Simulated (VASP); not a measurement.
# H₂S, screened Coulomb integrals of an active space by constrained RPA: which settings are enough?

H₂S, molecule in box, 3 atoms in the cell. PBE, constrained RPA for the effective Coulomb interaction; PAW potentials S_GW, H_GW (PBE set). VASP 6.6.1.

Wanted: Hubbard u within 0.1 eV; bare hubbard u within 0.2 eV.

Target states: HOMO and LUMO.

POSCAR of the starting run:
```
H2S
1.0
    6.0900000000      0.0000000000      0.0000000000
    0.0000000000      6.7100000000      0.0000000000
    0.0000000000      0.0000000000      5.6500000000
S H
1 2
Direct
    0.5894006600      0.4372727100      0.5575398200
    0.5241133100      0.6277794300      0.5431150400
    0.4105993400      0.3722205700      0.4424601800
```

The series start from Empty bands asked for: 90; Cutoff of the response function (eV): 80; Plane-wave cutoff (eV): 420; Room around the molecule (Å): 5. Each series keeps the choices made before it, and each single choice may use up half of a tolerance. Times cover all steps of a run.

## Empty bands asked for

| Empty bands asked for | Hubbard u (eV) | Bare hubbard u (eV) | Time (s) |
|---|---|---|---|
| 15 | 7.84 | 9.87 | 126 |
| 40 | 7.59 | 9.87 | 114 |
| 90 | 7.55 | 9.87 | 131 |
| 180 | 7.53 | 9.87 | 116 |
| 320 (reference) | 7.53 | 9.87 | 112 |

Chosen: 90, the loosest value from which every tighter one stays within half of the tolerance.

## Cutoff of the response function (eV)

| Cutoff of the response function (eV) | Hubbard u (eV) | Bare hubbard u (eV) | Time (s) |
|---|---|---|---|
| 50 | 7.55 | 9.87 | 111 |
| 80 | 7.55 | 9.87 | 131 |
| 120 | 7.55 | 9.87 | 113 |
| 180 (reference) | 7.54 | 9.87 | 119 |

Chosen: 50.

## Plane-wave cutoff (eV)

| Plane-wave cutoff (eV) | Hubbard u (eV) | Bare hubbard u (eV) | Time (s) |
|---|---|---|---|
| 280 | 7.54 | 9.87 | 33 |
| 350 | 7.54 | 9.87 | 77 |
| 420 (reference) | 7.55 | 9.87 | 111 |

Chosen: 280.

## Room around the molecule (Å)

| Room around the molecule (Å) | Hubbard u (eV) | Bare hubbard u (eV) | Time (s) |
|---|---|---|---|
| 3.5 | 6.46 | 11.48 | 11 |
| 4.25 | 7.37 | 10.51 | 17 |
| 5 | 7.54 | 9.87 | 33 |
| 6 (reference) | 7.48 | 9.33 | 106 |

Chosen: 6; the next looser run is off by more than half of the tolerance, so convergence isn't shown beyond this value.

## All choices together

| Input | Hubbard u (eV) | Bare hubbard u (eV) | Time (s) |
|---|---|---|---|
| defaults (naive) | 8.64 | 9.87 | 92 |
| chosen settings | 7.48 | 9.33 | 106 |
| reference settings throughout | 7.43 | 9.33 | 562 |

The chosen settings stay within the tolerance of the reference run, but the reference itself isn't shown to be converged in: Room around the molecule (Å).

## The input

INCAR.step1:
```
ENCUT = 280
PREC = Accurate
ISMEAR = -1
SIGMA = 0.02
LASPH = True
EDIFF = 1E-7
GGA = PE
ALGO = Normal
NELM = 150
LWAVE = True
LCHARG = False
```

INCAR.step2, as INCAR.step1 but for:
```
- ALGO = Normal
- NELM = 150
+ ALGO = Exact
+ NELM = 1
+ NBANDS = 94
+ LOPTICS = True
```

INCAR.step3:
```
ENCUT = 280
PREC = Accurate
ISMEAR = -1
SIGMA = 0.02
LASPH = True
GGA = PE
ALGO = CRPA
NBANDS = 96
ENCUTGW = 50
PRECFOCK = Fast
LOCALIZED_BASIS = BLOCH
LWAVE = False
LCHARG = False
NCRPA_BANDS = 4 5
NTARGET_STATES = 4 5
```

KPOINTS:
```
k-points
0
Gamma
  1 1 1
```

POSCAR:
```
H2S
1.0
    7.0900000000      0.0000000000      0.0000000000
    0.0000000000      7.7100000000      0.0000000000
    0.0000000000      0.0000000000      6.6500000000
S H
1 2
Direct
    0.5767912600      0.4454085500      0.5488872200
    0.5207122800      0.6112062300      0.5366315800
    0.4232087400      0.3887937700      0.4511127800
```

Commands (each step's output is kept before the next begins):
```
cat potpaw_PBE.64/S_GW/POTCAR potpaw_PBE.64/H_GW/POTCAR > POTCAR
cp INCAR.step1 INCAR
mpirun -np 4 vasp_std > vasp.out
cp INCAR.step2 INCAR
mpirun -np 4 vasp_std > vasp.out
cp INCAR.step3 INCAR
mpirun -np 4 vasp_std > vasp.out
```

Limits: state 2 reaches far out, so the box's size bears on the integrals with it.

The chosen input took VASP 6.6.1 106 s on 4 cores (AMD EPYC 7571), a shared host.
